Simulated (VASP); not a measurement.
Calculation: PBE GGA, VASP's PBE PAW potentials (set 64) (plane waves; VASP).

VASP ran on this input.

KPOINTS:
```
kpoints
0
Gamma
5 5 5
0 0 0
```

File POSCAR:
```
BaSnO3
1
    4.1882094182    -0.0000000000    -0.0000000000
   -0.0000000000     4.1882094182    -0.0000000000
    0.0000000000    -0.0000000000     4.1882094182
Ba Sn O
1 1 3
Direct
  0.0000000000   0.0000000000   0.0000000000
  0.5000000000   0.5000000000   0.5000000000
  0.5000000000   0.0000000000   0.5000000000
  0.0000000000   0.5000000000   0.5000000000
  0.5000000000   0.5000000000   0.0000000000
```

**INCAR**
```
SYSTEM = BaSnO3
PREC = Accurate
ENCUT = 520
EDIFF = 1E-6
NELM = 100
ALGO = Normal
LREAL = .FALSE.
LASPH = .TRUE.
ISMEAR = 0
SIGMA = 0.05
GGA = PE
LMAXMIX = 4
LWAVE = .FALSE.
LCHARG = .FALSE.
IBRION = 2
ISIF = 3
NSW = 60
EDIFFG = -0.02
```

POTCAR, in this order: Ba_sv Sn_d O (PBE.64 set). Program: vasp_std.

**Question.** Predict the energy per atom (σ→0).

**Answer.** 
The energy per atom (σ→0) is -6.286 eV/atom.

OSZICAR:
```
...
DAV:   8    -0.314395166748E+02    0.31990E-01   -0.28621E-01   703   0.393E+00    0.702E-01
DAV:   9    -0.314303017287E+02    0.92149E-02   -0.71789E-02   752   0.251E+00    0.149E-01
DAV:  10    -0.314310726326E+02   -0.77090E-03   -0.51652E-03   695   0.768E-01    0.618E-02
DAV:  11    -0.314311313590E+02   -0.58726E-04   -0.92756E-04   807   0.288E-01    0.290E-02
DAV:  12    -0.314311218831E+02    0.94759E-05   -0.60806E-05   710   0.629E-02    0.148E-02
DAV:  13    -0.314311189739E+02    0.29092E-05   -0.24049E-05   646   0.322E-02    0.418E-03
DAV:  14    -0.314311191795E+02   -0.20555E-06   -0.12854E-06   367   0.983E-03
   1 F= -.31431119E+02 E0= -.31431119E+02  d E =-.314311E+02
```

The compound is BaSnO3 in the cubic perovskite structure. It was relaxed first, which changed the volume by +5 %. The start is the result of an earlier pass.
